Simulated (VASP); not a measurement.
# Be2NF (R-3m) in VASP: notebook

Be2NF is run at these levels: PBEsol, PBE; tasks: single point, relaxation of cell and atoms.

Program: VASP 6.6.1. These are calculated values, not measurements. Logs are shortened: lines on timing, memory, paths and dates and some standing lists are left out, and cuts for length are marked.

## Step 1: The cell of the first run

It takes space group R-3m (No. 166, trigonal). Conventional cell: a = 2.664 Å, b = 2.664 Å, c = 13.441 Å, α = 90.00°, β = 90.00°, γ = 120.00°. Within 2.3 Å of Be (site symmetry 3m) lie 3 N at 1.72 Å and 3 F at 2.12 Å and 3 Be at 2.19 Å. Within 2.3 Å of N (site symmetry -3m) lie 6 Be at 1.72 Å. Within 2.8 Å of F (site symmetry -3m) lie 6 Be at 2.12 Å and 6 F at 2.66 Å and 6 N at 2.72 Å.

## Step 2: Single point, PBEsol

Contents of INCAR:

```
SYSTEM = Be2NF
  PREC = Accurate
  ENCUT = 520
  EDIFF = 1E-7
  ISMEAR = 0
  SIGMA = 0.03
  LREAL = .FALSE.
  LASPH = .TRUE.
  NELM = 100
  ALGO = Normal
  ISIF = 2
  LWAVE = .FALSE.
  LCHARG = .FALSE.
  GGA = PS
  NBANDS = 16
```

Contents of KPOINTS:

```
Automatic mesh
0
G
  10 10 10
  0 0 0
```

Contents of POSCAR:

```
Be2NF
1.0
    1.3320506849      0.7690598215      4.4804899353
   -1.3320506849      0.7690598215      4.4804899353
    0.0000000000     -1.5381196429      4.4804899353
Be N F
2 1 1
Direct
    0.7755520132      0.7755520132      0.7755520132
    0.2244479868      0.2244479868      0.2244479868
    0.5000000000      0.5000000000      0.5000000000
    0.0000000000      0.0000000000      0.0000000000
```

Potentials or basis: VASP PAW PBE potentials, release 64 (Be, N, F).

Launch:

```console
$ cat potpaw_PBE.64/Be/POTCAR potpaw_PBE.64/N/POTCAR potpaw_PBE.64/F/POTCAR > POTCAR
$ mpirun -np 1 vasp_std > vasp.out
```

OUTCAR:

```text
SYSTEM = Be2NF
   PREC = Accurate
   ENCUT = 520
   EDIFF = 1E-7
   ISMEAR = 0
   LREAL = .FALSE.
   LASPH = .TRUE.
   NELM = 100
   ISIF = 2
   GGA = PS

 ion  position               nearest neighbor table
   1  0.776  0.776  0.776-   3 1.72   3 1.72   3 1.72   4 2.12   4 2.12   4 2.12   2 2.19   2 2.19
                             2 2.19
   2  0.224  0.224  0.224-   3 1.72   3 1.72   3 1.72   4 2.12   4 2.12   4 2.12   1 2.19   1 2.19
                             1 2.19
   3  0.500  0.500  0.500-   2 1.72   1 1.72   2 1.72   2 1.72   1 1.72   1 1.72
   4  0.000  0.000  0.000-   1 2.12   2 2.12   1 2.12   1 2.12   2 2.12   2 2.12

  LATTYP: Found a trigonal (rhomboedric) cell.
 ALAT       =     4.7371512638
 COS(alpha) =     0.8418617273

  Lattice vectors:

 A1 = (   1.3320506849,   0.7690598215,   4.4804899353)
 A2 = (  -1.3320506849,   0.7690598215,   4.4804899353)
 A3 = (   0.0000000000,  -1.5381196429,   4.4804899353)

Analysis of symmetry for initial positions (statically):
=====================================================================
 Subroutine PRICEL returns:
 Original cell was already a primitive cell.

 Routine SETGRP: Setting up the symmetry group for a
 trigonal (rhombohedral) supercell.

 Subroutine GETGRP returns: Found 12 space group operations
 (whereof 12 operations were pure point group operations)
 out of a pool of 12 trial point group operations.

The static configuration has the point symmetry D_3d.

Analysis of symmetry for dynamics (positions and initial velocities):
=====================================================================
 Subroutine PRICEL returns:
 Original cell was already a primitive cell.

 Routine SETGRP: Setting up the symmetry group for a
 trigonal (rhombohedral) supercell.

 Subroutine GETGRP returns: Found 12 space group operations
 (whereof 12 operations were pure point group operations)
 out of a pool of 12 trial point group operations.

The dynamic configuration has the point symmetry D_3d.

 Subroutine INISYM returns: Found 12 space group operations
 (whereof 12 operations are pure point group operations),
 and found     1 'primitive' translations

----------------------------------------------------------------------------------------

                                     Primitive cell

  volume of cell :      27.5396

  direct lattice vectors                    reciprocal lattice vectors
     1.332050685  0.769059821  4.480489935     0.375361092  0.216714828  0.074396626
    -1.332050685  0.769059821  4.480489935    -0.375361092  0.216714828  0.074396626
     0.000000000 -1.538119643  4.480489935     0.000000000 -0.433429655  0.074396626

  length of vectors
     4.737151264  4.737151264  4.737151264     0.439768262  0.439768262  0.439768262

  position of ions in fractional coordinates (direct lattice)
     0.775552013  0.775552013  0.775552013
     0.224447987  0.224447987  0.224447987
     0.500000000  0.500000000  0.500000000
     0.000000000  0.000000000  0.000000000

  ion indices of the primitive-cell ions
   primitive index   ion index
                 1           1
                 2           2
                 3           3
                 4           4

----------------------------------------------------------------------------------------

 KPOINTS: Automatic mesh

Automatic generation of k-mesh.
 Grid dimensions read from file:
 generate k-points for:   10   10   10

 Generating k-lattice:

  Cartesian coordinates                     Fractional coordinates (reciprocal lattice)
     0.037536109  0.021671483  0.007439663     0.100000000  0.000000000  0.000000000
    -0.037536109  0.021671483  0.007439663     0.000000000  0.100000000  0.000000000
     0.000000000 -0.043342966  0.007439663     0.000000000  0.000000000  0.100000000

  Length of vectors
     0.043976826  0.043976826  0.043976826

  Shift w.r.t. Gamma in fractional coordinates (k-lattice)
     0.000000000  0.000000000  0.000000000

 Subroutine IBZKPT returns following result:
 ===========================================

 Found    116 irreducible k-points:

 Following reciprocal coordinates:
            Coordinates               Weight
  0.000000  0.000000  0.000000      1.000000
  0.100000  0.000000  0.000000      6.000000
  0.200000  0.000000  0.000000      6.000000
  0.300000  0.000000  0.000000      6.000000
  0.400000  0.000000  0.000000      6.000000
  0.500000 -0.000000  0.000000      3.000000
[... 16 lines left out ...]
  0.300000  0.300000  0.000000      6.000000
  0.400000  0.300000  0.000000     12.000000
 [... further k-points ...]
   k-points           NKPTS =    116   k-points in BZ     NKDIM =    116   number of bands    NBANDS=     16
   number of dos      NEDOS =    301   number of ions     NIONS =      4
   total plane-waves  NPLWV =  46656
   dimension x,y,z NGX =    36 NGY =   36 NGZ =   36
   dimension x,y,z NGXF=    72 NGYF=   72 NGZF=   72
   ions per type =               2   1   1
[... 38 lines left out ...]
   LHFCALC =     F    Hartree Fock is set to
   AEXX    =    0.0000 exact exchange contribution
   IVDW    =     0    specifies the selected vdW correction
   LEPSILON=     F    determine dielectric tensor
   LRPA    =     F    only Hartree local field effects (RPA)
 non-spin polarized calculation
 Gauss-broadening in eV      SIGMA  =   0.03
  energy-cutoff  :      520.00
  volume of cell :       27.54
 maximum number of plane-waves:       755
   NGX = 17   NGY = 17   NGZ = 17

 number of electron      16.0000000 magnetization

 Free energy of the ion-electron system (eV)
  ---------------------------------------------------
  ext. energy  EPLUGINS =         0.00000000
  ---------------------------------------------------
  free energy    TOTEN  =       -24.99031169 eV

  energy without entropy =      -24.99031169  energy(sigma->0) =      -24.99031169

 E-fermi :   5.8351     XC(G=0): -11.5977

 val. band max:        5.5951608570   @ k =   0.0000   0.0000   0.0000
 cond. band min:       8.8304053411   @ k =   0.0000   0.0000   0.0000
 fundamental gap:      3.2352444841
 Fermi energy:         5.8350660705

 k-point     1 :       0.0000    0.0000    0.0000
  band No.  band energies     occupation
      1     -18.5068      2.00000
      2     -10.5529      2.00000
      3      -2.4772      2.00000
      4       1.9385      2.00000
      5       1.9385      2.00000
      6       4.2359      2.00000
[... 8 lines left out ...]
     15      22.8445      0.00000
     16      23.8479      0.00000

 k-point     2 :       0.1000    0.0000    0.0000
  band No.  band energies     occupation
      1     -18.4346      2.00000
      2     -10.3996      2.00000
      3      -2.3304      2.00000
      4       1.4904      2.00000
      5       1.8701      2.00000
      6       4.1650      2.00000
[... 8 lines left out ...]
     15      22.0373      0.00000
     16      23.8198      0.00000

 k-point     3 :       0.2000    0.0000    0.0000
  band No.  band energies     occupation
      1     -18.2387      2.00000
      2      -9.9580      2.00000
      3      -1.9101      2.00000
      4       0.4822      2.00000
      5       1.6955      2.00000
      6       2.8569      2.00000
[... 8 lines left out ...]
     15      21.0871      0.00000
     16      22.7560      0.00000

 k-point     4 :       0.3000    0.0000    0.0000
  band No.  band energies     occupation
      1     -17.9826      2.00000
      2      -9.2985      2.00000
      3      -1.3147      2.00000
      4      -0.5876      2.00000
      5       0.9082      2.00000
      6       1.4887      2.00000
[... 8 lines left out ...]
     15      20.9771      0.00000
     16      21.3748      0.00000
[... 324 lines left out ...]
 k-point    22 :      -0.2000    0.2000    0.0000
  band No.  band energies     occupation
      1     -17.8630      2.00000
      2      -8.8940      2.00000
      3      -1.2505      2.00000
      4      -0.6556      2.00000
      5       0.4281      2.00000
      6       0.8736      2.00000
[... 8 lines left out ...]
     15      21.1845      0.00000
     16      21.4427      0.00000

 k-point    23 :       0.3000    0.3000    0.0000
  band No.  band energies     occupation
      1     -17.9802      2.00000
      2      -9.3037      2.00000
      3      -1.5982      2.00000
      4      -0.5690      2.00000
      5       1.1827      2.00000
      6       1.3755      2.00000
[... 8 lines left out ...]
     15      20.8180      0.00000
     16      22.0925      0.00000

 k-point    24 :       0.4000    0.3000    0.0000
  band No.  band energies     occupation
      1     -17.8316      2.00000
      2      -8.8243      2.00000
      3      -1.6897      2.00000
      4      -1.0580      2.00000
      5       0.7302      2.00000
      6       1.1591      2.00000
[... 8 lines left out ...]
     15      20.5131      0.00000
     16      22.1305      0.00000

 [... further k-points ...]

------------------------ aborting loop because EDIFF is reached ----------------------------------------

  FORCE on cell =-STRESS in cart. coord.  units (eV):
  Direction    XX          YY          ZZ          XY          YZ          ZX
  --------------------------------------------------------------------------------------
  -------------------------------------------------------------------------------------
  Total        0.0932933      0.0932933      0.0260247      0.0000000      0.0000000      0.0000000
  in kB        5.4275448      5.4275448      1.5140448      0.0000000      0.0000000      0.0000000
  external PRESSURE =       4.1230448 kB  Pullay stress =       0.0000000 kB

 VOLUME and BASIS-vectors are now :
 -----------------------------------------------------------------------------
  energy-cutoff  :      520.00
  volume of cell :       27.54
      direct lattice vectors                 reciprocal lattice vectors
     1.332050685  0.769059821  4.480489935     0.375361092  0.216714828  0.074396626
    -1.332050685  0.769059821  4.480489935    -0.375361092  0.216714828  0.074396626
     0.000000000 -1.538119643  4.480489935     0.000000000 -0.433429655  0.074396626

 POSITION                                       TOTAL-FORCE (eV/Angst)
 -----------------------------------------------------------------------------------
      0.00000      0.00000     10.42456         0.000000     -0.000000     -0.051128
      0.00000      0.00000      3.01691         0.000000      0.000000      0.051128
      0.00000      0.00000      6.72073         0.000000     -0.000000      0.000000
      0.00000      0.00000      0.00000         0.000000     -0.000000      0.000000
 -----------------------------------------------------------------------------------
    total drift:                                0.000000     -0.000000      0.000000

  FREE ENERGIE OF THE ION-ELECTRON SYSTEM (eV)
  ---------------------------------------------------
  free  energy   TOTEN  =       -24.9903116858 eV

  energy  without entropy=      -24.9903116858  energy(sigma->0) =      -24.99031169
```

It took 2.3 min on 1 thread of Intel Xeon Platinum 8375C at 2.90GHz (Ice Lake), shared host; peak memory 0.21 GiB.

Results:

```yaml
Free_energy: -24.9903 eV
Pressure: 0.4 GPa
Largest_force: 0.051 eV/Å
Band_gap_on_the_k_mesh: 3.24 eV, direct
```

Forces in eV/Å, atoms in the order of the input:
```
Be   0.000  0.000 -0.051
Be   0.000  0.000  0.051
N    0.000  0.000  0.000
F    0.000  0.000  0.000
```

Stress tensor (GPa, compression positive):
```
0.54 0.00 0.00
0.00 0.54 0.00
0.00 0.00 0.15
```

Levels at points of the mesh, in eV from the valence-band top:
| k point | band 5 | band 6 | band 7 | band 8 | band 9 | band 10 | band 11 | band 12 |
| --- | --- | --- | --- | --- | --- | --- | --- | --- |
| (0.00, 0.00, 0.00) | -3.66 | -1.36 | 0.00 | 0.00 | 3.24 | 9.84 | 9.86 | 9.86 |
| (0.50, 0.00, 0.00) | -5.49 | -4.33 | -2.85 | -2.46 | 7.14 | 7.58 | 9.68 | 11.93 |
| (0.50, 0.50, 0.00) | -4.56 | -4.52 | -2.08 | -1.53 | 4.83 | 8.33 | 10.31 | 10.59 |
| (0.50, 0.50, 0.50) | -3.66 | -3.66 | -0.02 | -0.02 | 6.34 | 8.29 | 10.24 | 10.27 |

Caveat: the PAW data sets were made with another functional, which shifts forces and pressure a little. A k mesh can miss the band edges.

(Continued in part 2 of 2.)
